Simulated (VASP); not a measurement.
# AlPd2 (P6/mmm) in VASP: single point with PBE

Aim: the single point of AlPd2 with PBE.

Program: VASP 6.6.1. These are calculated values, not measurements. Logs are shortened: lines on timing, memory, paths and dates and some standing lists are left out, and cuts for length are marked.

## (1) The cell of the first run

Symmetry: P6/mmm, No. 191, hexagonal system. Conventional cell: a = 4.318 Å, b = 4.318 Å, c = 6.036 Å, α = 90.00°, β = 90.00°, γ = 120.00°. Within 1.7 Å of Al (site symmetry 6/mmm) lie 2 Pd at 1.28 Å. Within 1.7 Å of Pd (site symmetry 6mm) lie 1 Al at 1.28 Å.

The cell was generated, and may not be a known phase.

## (2) Single point, PBE

Contents of INCAR:

```
SYSTEM = AlPd2
  PREC = Accurate
  ENCUT = 500
  EDIFF = 1E-6
  ISMEAR = 0
  SIGMA = 0.1
  LREAL = .FALSE.
  LASPH = .TRUE.
  NELM = 120
  ALGO = Normal
  ISIF = 2
  LWAVE = .FALSE.
  LCHARG = .TRUE.
  GGA = PE
  LELF = .TRUE.
  LVHAR = .TRUE.
  NBANDS = 18
  GGA_COMPAT = .FALSE.
```

Contents of KPOINTS:

```
Automatic mesh
0
G
  6 6 4
  0 0 0
```

Contents of POSCAR:

```
AlPd2
1.0
    4.3175295200      0.0000000000      0.0000000000
   -2.1587647600      3.7390902500      0.0000000000
    0.0000000000      0.0000000000      6.0363167200
Al Pd
1 2
Direct
    0.0000000000      0.0000000000      0.5000000000
    0.0000000000      0.0000000000      0.7117970500
    0.0000000000      0.0000000000      0.2882029500
```

Potentials or basis: VASP PAW PBE potentials, release 64 (Al, Pd).

Launch:

```bash
> cat potpaw_PBE.64/Al/POTCAR potpaw_PBE.64/Pd/POTCAR > POTCAR
> mpirun -np 1 vasp_std > vasp.out
```

OUTCAR:

```text
SYSTEM = AlPd2
   PREC = Accurate
   ENCUT = 500
   EDIFF = 1E-6
   ISMEAR = 0
   LREAL = .FALSE.
   LASPH = .TRUE.
   NELM = 120
   ISIF = 2
   GGA = PE

 ion  position               nearest neighbor table
   1  0.000  0.000  0.500-   2 1.28   3 1.28
   2  0.000  0.000  0.712-   1 1.28   3 2.56
   3  0.000  0.000  0.288-   1 1.28   2 2.56

 -----------------------------------------------------------------------------
|                                                                             |
|           W    W    AA    RRRRR   N    N  II  N    N   GGGG   !!!           |
|           W    W   A  A   R    R  NN   N  II  NN   N  G    G  !!!           |
|           W    W  A    A  R    R  N N  N  II  N N  N  G       !!!           |
|           W WW W  AAAAAA  RRRRR   N  N N  II  N  N N  G  GGG   !            |
|           WW  WW  A    A  R   R   N   NN  II  N   NN  G    G                |
|           W    W  A    A  R    R  N    N  II  N    N   GGGG   !!!           |
|                                                                             |
|     The distance between some ions is very small. Please check the          |
|     nearest-neighbor list in the OUTCAR file.                               |
|     I HOPE YOU KNOW WHAT YOU ARE DOING!                                     |
|                                                                             |
 -----------------------------------------------------------------------------

  LATTYP: Found a hexagonal cell.
 ALAT       =     4.3175295200
 C/A-ratio  =     1.3980950662

  Lattice vectors:

 A1 = (   4.3175295200,   0.0000000000,   0.0000000000)
 A2 = (  -2.1587647600,   3.7390902500,   0.0000000000)
 A3 = (   0.0000000000,   0.0000000000,   6.0363167200)

Analysis of symmetry for initial positions (statically):
=====================================================================
 Subroutine PRICEL returns:
 Original cell was already a primitive cell.

 Routine SETGRP: Setting up the symmetry group for a
 hexagonal supercell.

 Subroutine GETGRP returns: Found 24 space group operations
 (whereof 24 operations were pure point group operations)
 out of a pool of 24 trial point group operations.

The static configuration has the point symmetry D_6h.

Analysis of symmetry for dynamics (positions and initial velocities):
=====================================================================
 Subroutine PRICEL returns:
 Original cell was already a primitive cell.

 Routine SETGRP: Setting up the symmetry group for a
 hexagonal supercell.

 Subroutine GETGRP returns: Found 24 space group operations
 (whereof 24 operations were pure point group operations)
 out of a pool of 24 trial point group operations.

The dynamic configuration has the point symmetry D_6h.

 Subroutine INISYM returns: Found 24 space group operations
 (whereof 24 operations are pure point group operations),
 and found     1 'primitive' translations

----------------------------------------------------------------------------------------

                                     Primitive cell

  volume of cell :      97.4481

  direct lattice vectors                    reciprocal lattice vectors
     4.317529520  0.000000000  0.000000000     0.231613935  0.133722367  0.000000000
    -2.158764760  3.739090250  0.000000000     0.000000000  0.267444735  0.000000000
     0.000000000  0.000000000  6.036316720     0.000000000  0.000000000  0.165663938

  length of vectors
     4.317529520  4.317529524  6.036316720     0.267444735  0.267444735  0.165663938

  position of ions in fractional coordinates (direct lattice)
     0.000000000  0.000000000  0.500000000
     0.000000000  0.000000000  0.711797050
     0.000000000  0.000000000  0.288202950

  ion indices of the primitive-cell ions
   primitive index   ion index
                 1           1
                 2           2
                 3           3

----------------------------------------------------------------------------------------

 KPOINTS: Automatic mesh

Automatic generation of k-mesh.
 Grid dimensions read from file:
 generate k-points for:    6    6    4

 Generating k-lattice:

  Cartesian coordinates                     Fractional coordinates (reciprocal lattice)
     0.038602322  0.022287061  0.000000000     0.166666667  0.000000000  0.000000000
     0.000000000  0.044574122  0.000000000     0.000000000  0.166666667  0.000000000
     0.000000000  0.000000000  0.041415985     0.000000000  0.000000000  0.250000000

  Length of vectors
     0.044574122  0.044574122  0.041415985

  Shift w.r.t. Gamma in fractional coordinates (k-lattice)
     0.000000000  0.000000000  0.000000000

 Subroutine IBZKPT returns following result:
 ===========================================

 Found     21 irreducible k-points:

 Following reciprocal coordinates:
            Coordinates               Weight
  0.000000  0.000000  0.000000      1.000000
  0.166667 -0.000000  0.000000      6.000000
  0.333333 -0.000000  0.000000      6.000000
  0.500000 -0.000000  0.000000      3.000000
  0.166667  0.166667  0.000000      6.000000
  0.333333  0.166667  0.000000     12.000000
[... 13 lines left out ...]
  0.333333  0.166667  0.500000     12.000000
  0.333333  0.333333  0.500000      2.000000
   k-points           NKPTS =     21   k-points in BZ     NKDIM =     21   number of bands    NBANDS=     18
   number of dos      NEDOS =    301   number of ions     NIONS =      3
   total plane-waves  NPLWV =  49152
   dimension x,y,z NGX =    32 NGY =   32 NGZ =   48
   dimension x,y,z NGXF=    64 NGYF=   64 NGZF=   96
   ions per type =               1   2
   NGX,Y,Z   is equivalent  to a cutoff of  12.32, 12.32, 13.22 a.u.
   NGXF,Y,Z  is equivalent  to a cutoff of  24.64, 24.64, 26.44 a.u.
 SYSTEM =  AlPd2
   PREC   = accura    normal or accurate (medium, high low for compatibility)
   ISTART =      0    job   : 0-new  1-cont  2-samecut
   ICHARG =      2    charge: 1-file 2-atom 10-const
   ISPIN  =      1    spin polarized calculation?
   LNONCOLLINEAR =      F non collinear calculations
   LSORBIT =      F    spin-orbit coupling
   LASPH  =      T    aspherical Exc in radial PAW
   ENCUT  =  500.0 eV  36.75 Ry    6.06 a.u.   7.87  7.87 11.01*2*pi/ulx,y,z
   NELM   =    120;   NELMIN=  2; NELMDL= -5     # of ELM steps
   EDIFF  = 0.1E-05   stopping-criterion for ELM
   LREAL  =      F    real-space projection
   EDIFFG = 0.1E-04   stopping-criterion for IOM
   NSW    =      0    number of steps for IOM
   IBRION =     -1    ionic relax: 0-MD 1-quasi-New 2-CG
   NFREE  =      0    steps in history (QN), initial steepest desc. (CG)
   ISIF   =      2    stress and relaxation
   ISYM   =      2    0-nonsym 1-usesym 2-fastsym
   POTIM  = 0.5000    time-step for ionic-motion
   TEBEG  =    0.0;   TEEND  =   0.0 temperature during run
   PSTRESS=    0.0 pullay stress
   NELECT =      23.0000    total number of electrons
   NUPDOWN=      -1.0000    fix difference up-down
   EMIN   =  10.00;   EMAX   =-10.00  energy-range for DOS
   EFERMI =   0.00;   METHOD = LEGACY
   ISMEAR =     0;   SIGMA  =   0.10  broadening in eV -4-tet -1-fermi 0-gaus
   EFERMI_NEDOS =   21; number of points for ismear=-14 and -15
   IALGO  =     38    algorithm
   IMIX   =      4    mixing-type and parameters
     AMIX     =   0.40;   BMIX     =  1.00
     AMIX_MAG =   1.60;   BMIX_MAG =  1.00
  volume/ion in A,a.u.               =      32.48       219.20
  Fermi-wavevector in a.u.,A,eV,Ry     =   1.011718  1.911871 13.926574  1.023574
  Thomas-Fermi vector in A             =   2.144785
   LORBIT       =      0    0 simple, 1 ext, 2 COOP (PROOUT), +10 PAW based schemes
   GGA     = PE    functional components
   LHFCALC =     F    Hartree Fock is set to
   AEXX    =    0.0000 exact exchange contribution
   IVDW    =     0    specifies the selected vdW correction
   LEPSILON=     F    determine dielectric tensor
   LRPA    =     F    only Hartree local field effects (RPA)
 non-spin polarized calculation
 Gauss-broadening in eV      SIGMA  =   0.10
  energy-cutoff  :      500.00
  volume of cell :       97.45
 maximum number of plane-waves:      2492
 NGX is ok and might be reduce to    32
   NGX = 15   NGY = 15   NGZ = 23

 number of electron      23.0000009 magnetization

 Free energy of the ion-electron system (eV)
  ---------------------------------------------------
  ext. energy  EPLUGINS =         0.00000000
  ---------------------------------------------------
  free energy    TOTEN  =        24.57608014 eV

  energy without entropy =       24.58463205  energy(sigma->0) =       24.58035609

 E-fermi :   2.3534     XC(G=0):  -7.5216

 val. band max:        2.2236792824   @ k =   0.3333   0.1667   0.5000
 cond. band min:       2.3648219987   @ k =   0.3333   0.1667   0.0000
 fundamental gap:      0.1411427163
 Fermi energy:         2.3534122163

 k-point     1 :       0.0000    0.0000    0.0000
  band No.  band energies     occupation
      1      -4.3762      2.00000
      2      -4.1734      2.00000
      3      -4.1734      2.00000
      4      -3.7945      2.00000
      5      -3.7945      2.00000
      6      -3.1054      2.00000
[... 10 lines left out ...]
     17      11.4404      0.00000
     18      11.4432      0.00000

 k-point     2 :       0.1667   -0.0000    0.0000
  band No.  band energies     occupation
      1      -4.3591      2.00000
      2      -4.1856      2.00000
      3      -4.1578      2.00000
      4      -3.8011      2.00000
      5      -3.7961      2.00000
      6      -3.0553      2.00000
[... 10 lines left out ...]
     17      10.3857      0.00000
     18      11.4432      0.00000

 k-point     3 :       0.3333   -0.0000    0.0000
  band No.  band energies     occupation
      1      -4.3797      2.00000
      2      -4.2095      2.00000
      3      -4.0821      2.00000
      4      -3.8143      2.00000
      5      -3.7994      2.00000
      6      -2.9556      2.00000
[... 349 lines left out ...]
 k-point    20 :       0.3333    0.1667    0.5000
  band No.  band energies     occupation
      1      -4.2990      2.00000
      2      -4.1740      2.00000
      3      -3.9410      2.00000
      4      -3.9126      2.00000
      5      -3.7791      2.00000
      6      -3.2223      2.00000
[... 10 lines left out ...]
     17       9.5014      0.00000
     18      10.7996      0.00000

 k-point    21 :       0.3333    0.3333    0.5000
  band No.  band energies     occupation
      1      -4.2499      2.00000
      2      -4.2499      2.00000
      3      -3.9308      2.00000
      4      -3.9308      2.00000
      5      -3.7311      2.00000
      6      -3.2054      2.00000
[... 10 lines left out ...]
     17      10.0188      0.00000
     18      12.6750      0.00000

------------------------ aborting loop because EDIFF is reached ----------------------------------------

  FORCE on cell =-STRESS in cart. coord.  units (eV):
  Direction    XX          YY          ZZ          XY          YZ          ZX
  --------------------------------------------------------------------------------------
  -------------------------------------------------------------------------------------
  Total       -1.6078822     -1.6078822    118.4560921      0.0000000     -0.0000000      0.0000000
  in kB      -26.4357438    -26.4357439   1947.5772882      0.0000000     -0.0000000      0.0000000
  external PRESSURE =     631.5686002 kB  Pullay stress =       0.0000000 kB

 VOLUME and BASIS-vectors are now :
 -----------------------------------------------------------------------------
  energy-cutoff  :      500.00
  volume of cell :       97.45
      direct lattice vectors                 reciprocal lattice vectors
     4.317529520  0.000000000  0.000000000     0.231613935  0.133722367  0.000000000
    -2.158764760  3.739090250  0.000000000     0.000000000  0.267444735  0.000000000
     0.000000000  0.000000000  6.036316720     0.000000000  0.000000000  0.165663938

 POSITION                                       TOTAL-FORCE (eV/Angst)
 -----------------------------------------------------------------------------------
      0.00000      0.00000      3.01816         0.000000      0.000000      0.000000
      0.00000      0.00000      4.29663        -0.000000      0.000000     47.441724
      0.00000      0.00000      1.73968        -0.000000     -0.000000    -47.441724
 -----------------------------------------------------------------------------------
    total drift:                               -0.000000     -0.000000      0.000000

  FREE ENERGIE OF THE ION-ELECTRON SYSTEM (eV)
  ---------------------------------------------------
  free  energy   TOTEN  =        24.5760801404 eV

  energy  without entropy=       24.5846320466  energy(sigma->0) =       24.58035609
```

Wall time 26 s (1 thread of Intel Xeon 8481C, shared host); peak memory 0.22 GiB.

What came out:

- Free energy: 24.5761 eV
- Pressure: 63.2 GPa
- Largest force: 47.442 eV/Å
- Band gap on the k mesh: zero (an odd number of electrons rules out a gap without spin polarisation)

Forces on the atoms (eV/Å):
```
Al    0.000   0.000   0.000
Pd    0.000   0.000  47.442
Pd    0.000   0.000 -47.442
```

Levels at points of the mesh, in eV from the Fermi level:
| k point | band 9 | band 10 | band 11 | band 12 | band 13 | band 14 |
| --- | --- | --- | --- | --- | --- | --- |
| (0.00, 0.00, 0.00) | -4.07 | -3.35 | -3.35 | 0.81 | 1.13 | 4.42 |
| (0.50, 0.00, 0.00) | -3.39 | -3.19 | -2.67 | -0.58 | 2.76 | 3.02 |
| (0.00, 0.00, 0.50) | -3.49 | -3.39 | -3.39 | -2.00 | 5.01 | 5.01 |
| (0.50, 0.00, 0.50) | -3.46 | -3.20 | -2.00 | 0.04 | 0.13 | 1.77 |

Caveat: atoms lie so close that the PAW spheres overlap strongly, which falsifies energies and pressures; the stress differs along the axes, from -3 to 195 GPa; forces of over 1 eV/Å act on the atoms, so gaps and moduli don't describe the material at rest.

The gap in the log of VASP goes by the Fermi energy; the results here count the filled bands.